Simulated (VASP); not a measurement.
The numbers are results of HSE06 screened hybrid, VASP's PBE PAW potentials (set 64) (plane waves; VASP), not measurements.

Input for VASP

### INCAR
```
SYSTEM = GaGe63
PREC = Normal
ENCUT = 400
EDIFF = 1E-5
NELM = 50
ALGO = Normal
LREAL = Auto
LASPH = .TRUE.
ISMEAR = 0
SIGMA = 0.05
GGA = PE
LMAXMIX = 4
LWAVE = .FALSE.
LCHARG = .FALSE.
NELMIN = 4
ISYM = 0
NELECT = 256.0
HFSCREEN = 0.2
AEXX = 0.25
LHFCALC = .TRUE.
PRECFOCK = Fast
ISIF = 0
```

### POSCAR
```
GaGe63
1.0
 11.5673955220   0.0000000000   0.0000000000
  0.0000000000  11.5673955220   0.0000000000
  0.0000000000   0.0000000000  11.5673955220
Ge Ga
63 1
Direct
  0.5010351470   0.9991115768   0.9994041888
  0.6243241592   0.1252066472   0.1256836118
  0.7503908636   0.2492090884   0.9989042098
  0.8744526502   0.3754502882   0.1256774630
  0.7504316487   0.9983796827   0.2498051231
  0.8746531553   0.1253447859   0.3757017664
  0.0008346456   0.9992671744   0.9992578830
  0.1241594019   0.1259642510   0.1258703745
  0.2511402373   0.2496208635   0.0001005508
  0.3750795141   0.3762444868   0.1264217907
  0.5008647073   0.4993663151   0.9991340260
  0.6240171910   0.6253348164   0.1263191215
  0.7505146220   0.7490698159   0.9999427182
  0.8742971745   0.8759511818   0.1258154884
  0.2511039886   0.0003266135   0.2499060337
  0.3750871288   0.1267103218   0.3765204359
  0.5023285734   0.2494503495   0.2495492796
  0.6233443121   0.3771941118   0.3770939000
  0.7506612069   0.4979137372   0.2493355133
  0.8736149276   0.6251543225   0.3761437740
  0.5007429603   0.9990639813   0.4993970817
  0.6236450658   0.1268015913   0.6249590651
  0.7508350012   0.2494252878   0.4978945646
  0.8738288504   0.3761355115   0.6252227432
  0.7500750557   0.0001647391   0.7489547580
  0.8741422073   0.1257130564   0.8759317911
  0.0007718954   0.4984076783   0.9995905197
  0.1237900293   0.6260484953   0.1255362921
  0.2507181494   0.7491137706   0.9988108181
  0.3736919455   0.8763322022   0.1255785382
  0.0013833201   0.2495434404   0.2497939939
  0.1248821767   0.3761695514   0.3762090802
  0.2510086834   0.5000854962   0.2496775857
  0.3745366512   0.6257970387   0.3767535987
  0.4998916280   0.7492370416   0.2494321400
  0.6237893002   0.8751240735   0.3761915116
  0.0007287219   0.9989843081   0.4988635272
  0.1238768923   0.1251865044   0.6261344589
  0.2509729431   0.2497395969   0.5004351892
  0.3743998894   0.3771385376   0.6256760434
  0.6235558730   0.6253914895   0.6261219380
  0.7503668870   0.7489424987   0.5002429111
  0.8745195437   0.8762651839   0.6262708445
  0.2509796801   0.9983564691   0.7491551722
  0.3739232324   0.1254259853   0.8761285177
  0.4996850370   0.2499014490   0.7490804372
  0.6239739366   0.3759589312   0.8753666018
  0.7507848197   0.4998634050   0.7495817883
  0.8749517503   0.6261656646   0.8764244866
  0.0000899958   0.7490188809   0.2497677314
  0.1238811876   0.8764163713   0.3753129993
  0.0009521243   0.4993322200   0.4993420251
  0.1248913198   0.6255563876   0.6254335990
  0.2505988676   0.7495334027   0.4979556094
  0.3747738827   0.8750496433   0.6253711321
  0.0001245509   0.2493882176   0.7492243401
  0.1238877072   0.3753119975   0.8764097712
  0.2504249374   0.4981145917   0.7495811213
  0.3744212021   0.6253858516   0.8753385078
  0.5019959380   0.7492723493   0.7496902838
  0.6246123359   0.8763735419   0.8763164109
  0.0014030909   0.7491547296   0.7491909393
  0.1240875044   0.8759012125   0.8759278878
  0.5009149744   0.4993391934   0.4994093909
```

KPOINTS:
```
Regular mesh
0
G
 1 1 1
```

POTCAR, in this order: Ge Ga (PBE.64 set). Program: vasp_gam. Read from the step before: WAVECAR.

The cell is charged, with a uniform compensating background. The supercell is sampled at Γ alone, which is coarse: total energies, forces, pressure and levels can be off, energies of defects by several tenths of an eV.

### Question
Predict the energy per atom (σ→0), largest force.

### Answer

- energy per atom (σ→0): -5.131 eV/atom
- largest force: 0.413 eV/Å

**OSZICAR**
```
...
DAV:   5    -0.328365286394E+03   -0.11314E-03   -0.63418E-03   371   0.145E-01    0.935E-01
DAV:   6    -0.328365011395E+03    0.27500E-03   -0.45794E-03   355   0.123E-01    0.532E-01
DAV:   7    -0.328364422157E+03    0.58924E-03   -0.27498E-03   363   0.947E-02    0.297E-01
DAV:   8    -0.328363984449E+03    0.43771E-03   -0.11596E-03   355   0.614E-02    0.165E-01
DAV:   9    -0.328363836527E+03    0.14792E-03   -0.32422E-04   363   0.330E-02    0.935E-02
DAV:  10    -0.328363804548E+03    0.31979E-04   -0.77578E-05   355   0.166E-02    0.534E-02
DAV:  11    -0.328363803269E+03    0.12792E-05   -0.20932E-05   219   0.892E-03
   1 F= -.32836380E+03 E0= -.32835867E+03  d E =-.102719E-01
```

The cell is a supercell with a defect, built from Ge (diamond): Ga_Ge, charge -1. The cell's shape comes from a PBE relaxation. The atoms are not at rest under HSE06: the two sublattices of the diamond structure are slightly shifted against each other, which puts sizeable forces on atoms throughout the cell, so the largest force does not measure the relaxation around the defect alone. The run is not spin-polarised, so no state with unpaired spins was tried.
